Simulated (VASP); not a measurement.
# LuP (F-43m) in VASP: a series of runs

LuP is run at these levels: PBE, r2SCAN; tasks: single point.

Everything below comes from runs of VASP 6.6.1. Logs are shortened: lines on timing, memory, paths and dates and some standing lists are left out, and cuts for length are marked.

## 1. The cell of the first run

Symmetry: F-43m, No. 216, cubic system. Conventional cell: a = 6.161 Å, b = 6.161 Å, c = 6.161 Å, α = 90.00°, β = 90.00°, γ = 90.00°. Within 3.5 Å of Lu (site symmetry -43m) lie 4 P at 2.67 Å. P (site symmetry -43m) has 4 Lu at 2.67 Å within 3.5 Å.

## 2. Single point, PBE

Contents of INCAR:

```
ALGO = Normal
EDIFF = 1E-6
ENCUT = 600
GGA = PE
GGA_COMPAT = False
ISIF = 2
ISMEAR = 0
LASPH = True
LCHARG = False
LREAL = False
LWAVE = False
NBANDS = 22
NELM = 120
PREC = Accurate
SIGMA = 0.01
```

Contents of KPOINTS:

```
k-points
0
Gamma
  6 6 6
```

Contents of POSCAR:

```
LuP
1.0
    0.0000000000      3.0806677380      3.0806677380
    3.0806677380      0.0000000000      3.0806677380
    3.0806677380      3.0806677380      0.0000000000
Lu P
1 1
Direct
    0.0000000000      0.0000000000      0.0000000000
    0.2500000000      0.2500000000      0.2500000000
```

Potentials or basis: VASP PAW PBE potentials, release 64 (Lu, P).

Command:

```console
cat potpaw_PBE.64/Lu/POTCAR potpaw_PBE.64/P/POTCAR > POTCAR
mpirun -np 1 vasp_std > vasp.out
```

OUTCAR:

```text
EDIFF = 1E-6
   ENCUT = 600
   GGA = PE
   ISIF = 2
   ISMEAR = 0
   LASPH = True
   LREAL = False
   NELM = 120
   PREC = Accurate

 ion  position               nearest neighbor table
   1  0.000  0.000  0.000-   2 2.67   2 2.67   2 2.67   2 2.67
   2  0.250  0.250  0.250-   1 2.67   1 2.67   1 2.67   1 2.67

  LATTYP: Found a face centered cubic cell.
 ALAT       =     6.1613354760

  Lattice vectors:

 A1 = (   0.0000000000,   3.0806677380,   3.0806677380)
 A2 = (   3.0806677380,   0.0000000000,   3.0806677380)
 A3 = (   3.0806677380,   3.0806677380,   0.0000000000)

Analysis of symmetry for initial positions (statically):
=====================================================================
 Subroutine PRICEL returns:
 Original cell was already a primitive cell.

 Routine SETGRP: Setting up the symmetry group for a
 face centered cubic supercell.

 Subroutine GETGRP returns: Found 24 space group operations
 (whereof 24 operations were pure point group operations)
 out of a pool of 48 trial point group operations.

The static configuration has the point symmetry T_d .

Analysis of symmetry for dynamics (positions and initial velocities):
=====================================================================
 Subroutine PRICEL returns:
 Original cell was already a primitive cell.

 Routine SETGRP: Setting up the symmetry group for a
 face centered cubic supercell.

 Subroutine GETGRP returns: Found 24 space group operations
 (whereof 24 operations were pure point group operations)
 out of a pool of 48 trial point group operations.

The dynamic configuration has the point symmetry T_d .

 Subroutine INISYM returns: Found 24 space group operations
 (whereof 24 operations are pure point group operations),
 and found     1 'primitive' translations

----------------------------------------------------------------------------------------

                                     Primitive cell

  volume of cell :      58.4742

  direct lattice vectors                    reciprocal lattice vectors
     0.000000000  3.080667738  3.080667738    -0.162302475  0.162302475  0.162302475
     3.080667738  0.000000000  3.080667738     0.162302475 -0.162302475  0.162302475
     3.080667738  3.080667738  0.000000000     0.162302475  0.162302475 -0.162302475

[... 66 lines left out ...]
   ISTART =      0    job   : 0-new  1-cont  2-samecut
   ICHARG =      2    charge: 1-file 2-atom 10-const
   ISPIN  =      1    spin polarized calculation?
   LNONCOLLINEAR =      F non collinear calculations
   LSORBIT =      F    spin-orbit coupling
   LASPH  =      T    aspherical Exc in radial PAW
   ENCUT  =  600.0 eV  44.10 Ry    6.64 a.u.   8.70  8.70  8.70*2*pi/ulx,y,z
   NELM   =    120;   NELMIN=  2; NELMDL= -5     # of ELM steps
   EDIFF  = 0.1E-05   stopping-criterion for ELM
   LREAL  =      F    real-space projection
   EDIFFG = 0.1E-04   stopping-criterion for IOM
   NSW    =      0    number of steps for IOM
   IBRION =     -1    ionic relax: 0-MD 1-quasi-New 2-CG
   NFREE  =      0    steps in history (QN), initial steepest desc. (CG)
   ISIF   =      2    stress and relaxation
   ISYM   =      2    0-nonsym 1-usesym 2-fastsym
   POTIM  = 0.5000    time-step for ionic-motion
   TEBEG  =    0.0;   TEEND  =   0.0 temperature during run
   PSTRESS=    0.0 pullay stress
   NELECT =      30.0000    total number of electrons
   NUPDOWN=      -1.0000    fix difference up-down
   EMIN   =  10.00;   EMAX   =-10.00  energy-range for DOS
   EFERMI =   0.00;   METHOD = LEGACY
   ISMEAR =     0;   SIGMA  =   0.01  broadening in eV -4-tet -1-fermi 0-gaus
   EFERMI_NEDOS =   21; number of points for ismear=-14 and -15
   IALGO  =     38    algorithm
   IMIX   =      4    mixing-type and parameters
     AMIX     =   0.40;   BMIX     =  1.00
     AMIX_MAG =   1.60;   BMIX_MAG =  1.00
  volume/ion in A,a.u.               =      29.24       197.30
  Fermi-wavevector in a.u.,A,eV,Ry     =   1.310571  2.476619 23.369299  1.717595
  Thomas-Fermi vector in A             =   2.441092
   LORBIT       =      0    0 simple, 1 ext, 2 COOP (PROOUT), +10 PAW based schemes
   GGA     = PE    functional components
   LHFCALC =     F    Hartree Fock is set to
   AEXX    =    0.0000 exact exchange contribution
   IVDW    =     0    specifies the selected vdW correction
   LEPSILON=     F    determine dielectric tensor
   LRPA    =     F    only Hartree local field effects (RPA)
 non-spin polarized calculation
 Gauss-broadening in eV      SIGMA  =   0.01
  energy-cutoff  :      600.00
  volume of cell :       58.47
 maximum number of plane-waves:      1965
   NGX = 17   NGY = 17   NGZ = 17

 number of electron      30.0000002 magnetization

 Free energy of the ion-electron system (eV)
  ---------------------------------------------------
  ext. energy  EPLUGINS =         0.00000000
  ---------------------------------------------------
  free energy    TOTEN  =       -11.96435359 eV

  energy without entropy =      -11.96435359  energy(sigma->0) =      -11.96435359

 E-fermi :   1.1717     XC(G=0):  -9.1155

 val. band max:        0.9949473405   @ k =   0.5000   0.5000   0.0000
 cond. band min:       2.6824799994   @ k =   0.5000   0.5000   0.0000
 fundamental gap:      1.6875326589
 Fermi energy:         1.1716870771

 k-point     1 :       0.0000    0.0000    0.0000
  band No.  band energies     occupation
      1     -54.0885      2.00000
      2     -24.7494      2.00000
      3     -24.7494      2.00000
      4     -24.7494      2.00000
      5      -7.9093      2.00000
      6      -2.7957      2.00000
[... 389 lines left out ...]
     21      10.2187      0.00000
     22      10.5134      0.00000

------------------------ aborting loop because EDIFF is reached ----------------------------------------

  FORCE on cell =-STRESS in cart. coord.  units (eV):
  Direction    XX          YY          ZZ          XY          YZ          ZX
  --------------------------------------------------------------------------------------
  -------------------------------------------------------------------------------------
  Total        0.0774081      0.0774081      0.0774081     -0.0000000     -0.0000000     -0.0000000
  in kB        2.1209592      2.1209592      2.1209592     -0.0000000     -0.0000000     -0.0000000
  external PRESSURE =       2.1209592 kB  Pullay stress =       0.0000000 kB

 VOLUME and BASIS-vectors are now :
 -----------------------------------------------------------------------------
  energy-cutoff  :      600.00
  volume of cell :       58.47
      direct lattice vectors                 reciprocal lattice vectors
     0.000000000  3.080667738  3.080667738    -0.162302475  0.162302475  0.162302475
     3.080667738  0.000000000  3.080667738     0.162302475 -0.162302475  0.162302475
     3.080667738  3.080667738  0.000000000     0.162302475  0.162302475 -0.162302475

 POSITION                                       TOTAL-FORCE (eV/Angst)
 -----------------------------------------------------------------------------------
      0.00000      0.00000      0.00000        -0.000000     -0.000000     -0.000000
      1.54033      1.54033      1.54033         0.000000      0.000000      0.000000
 -----------------------------------------------------------------------------------
    total drift:                                0.000000      0.000000      0.000000

  FREE ENERGIE OF THE ION-ELECTRON SYSTEM (eV)
  ---------------------------------------------------
  free  energy   TOTEN  =       -11.9643535916 eV

  energy  without entropy=      -11.9643535916  energy(sigma->0) =      -11.96435359
```

OSZICAR:

```text
N       E                     dE             d eps       ncg     rms          rms(c)
DAV:   1     0.155120560089E+03    0.15512E+03   -0.13162E+04   944   0.444E+03
DAV:   2     0.185215861504E+01   -0.15327E+03   -0.14454E+03   788   0.485E+02
DAV:   3    -0.122540962623E+02   -0.14106E+02   -0.13902E+02   846   0.926E+01
DAV:   4    -0.129650036409E+02   -0.71091E+00   -0.70769E+00  1056   0.182E+01
DAV:   5    -0.129807182853E+02   -0.15715E-01   -0.15712E-01   936   0.258E+00    0.661E+00
DAV:   6    -0.120007364841E+02    0.97998E+00   -0.17223E+00  1214   0.364E+01    0.364E+00
DAV:   7    -0.119595119870E+02    0.41224E-01   -0.69204E-01   826   0.433E+00    0.174E+00
DAV:   8    -0.119635513344E+02   -0.40393E-02   -0.69801E-02  1118   0.312E+00    0.354E-01
DAV:   9    -0.119639489584E+02   -0.39762E-03   -0.45758E-03  1092   0.946E-01    0.170E-01
DAV:  10    -0.119641892173E+02   -0.24026E-03   -0.85022E-04  1106   0.323E-01    0.676E-02
DAV:  11    -0.119643565719E+02   -0.16735E-03   -0.34608E-04   888   0.174E-01    0.295E-02
DAV:  12    -0.119643515839E+02    0.49880E-05   -0.37241E-05  1166   0.812E-02    0.115E-02
DAV:  13    -0.119643537612E+02   -0.21774E-05   -0.76430E-06   872   0.196E-02    0.628E-03
DAV:  14    -0.119643535916E+02    0.16968E-06   -0.23914E-07   558   0.522E-03
   1 F= -.11964354E+02 E0= -.11964354E+02  d E =-.342592-139
```

Run time: 29 s. Hardware: 1 thread of Intel Xeon (Emerald Rapids), shared host; peak memory 0.22 GiB.

What came out:

* Free energy: -11.9644 eV
* Pressure: 0.2 GPa
* Band gap on the k mesh: 1.69 eV

Levels at points of the mesh, in eV from the valence-band top:
| k point | band 13 | band 14 | band 15 | band 16 | band 17 | band 18 |
| --- | --- | --- | --- | --- | --- | --- |
| (0.00, 0.00, 0.00) | -0.70 | -0.70 | -0.70 | 3.04 | 3.84 | 3.84 |
| (0.50, 0.00, 0.00) | -2.10 | -0.41 | -0.41 | 3.66 | 4.24 | 4.24 |
| (0.50, 0.50, 0.00) | -2.34 | 0.00 | 0.00 | 1.69 | 3.29 | 5.11 |

Caveat: the structure was generated, so it needn't be the stable form of LuP; spin-orbit coupling is left out, which moves the levels of the heavy elements.

## 3. Single point, r2SCAN

This run uses another cell than the first one, of 28.90 Å³/atom.

Contents of POSCAR:

```
LuP
1.0
    0.0000000000      3.0687482069      3.0687482069
    3.0687482069      0.0000000000      3.0687482069
    3.0687482069      3.0687482069      0.0000000000
Lu P
1 1
Direct
    0.0000000000      0.0000000000      0.0000000000
    0.2500000000      0.2500000000      0.2500000000
```

Contents of INCAR.step1:

```
SYSTEM = LuP
  ALGO = Normal
  EDIFF = 1E-5
  ENCUT = 660
  GGA = PE
  GGA_COMPAT = .False.
  ISMEAR = 0
  LASPH = .True.
  LCHARG = .False.
  LREAL = .False.
  LWAVE = .True.
  NBANDS = 22
  NELM = 120
  PREC = Accurate
  SIGMA = 0.01
```

Contents of INCAR.step2:

```
SYSTEM = LuP
  ALGO = Normal
  EDIFF = 1E-6
  ENCUT = 660
  GGA_COMPAT = .False.
  ISIF = 2
  ISMEAR = 0
  ISTART = 1
  LASPH = .True.
  LCHARG = .True.
  LELF = .True.
  LMIXTAU = .True.
  LREAL = .False.
  LVHAR = .True.
  LWAVE = .False.
  METAGGA = R2SCAN
  NBANDS = 22
  NELM = 120
  PREC = Accurate
  SIGMA = 0.01
```

Contents of KPOINTS:

```
k-points
0
Gamma
  6 6 6
  0 0 0
```

Potentials or basis: VASP PAW PBE potentials, release 64 (Lu, P).

Command:

```console
cat potpaw_PBE.64/Lu/POTCAR potpaw_PBE.64/P/POTCAR > POTCAR
cp INCAR.step1 INCAR
mpirun -np 1 vasp_std > vasp.out
cp INCAR.step2 INCAR
mpirun -np 1 vasp_std > vasp.out
```

Wall time 2.3 min (1 thread of Intel Xeon (Emerald Rapids), shared host); peak memory 0.24 GiB.

It converged, with:

* Free energy: -49.5184 eV
* Pressure: 0.3 GPa
* Band gap on the k mesh: 1.98 eV

Levels at points of the mesh, in eV from the valence-band top:
```csv
k point,band 11,band 12,band 13,band 14,band 15,band 16,band 17,band 18,band 19,band 20
"(0.00, 0.00, 0.00)",-3.76,-3.76,-0.72,-0.72,-0.72,3.67,4.28,4.28,8.08,8.08
"(0.50, 0.00, 0.00)",-3.77,-3.76,-2.10,-0.41,-0.41,4.14,4.71,4.71,6.10,6.17
"(0.50, 0.50, 0.00)",-3.77,-3.75,-2.35,0.00,0.00,1.98,3.81,5.57,5.57,5.78
```

Caveat: the structure was generated, so it needn't be the stable form of LuP; the PAW data sets were made with another functional, which shifts forces and pressure a little; spin-orbit coupling is left out, which moves the levels of the heavy elements. A k mesh can miss the band edges.
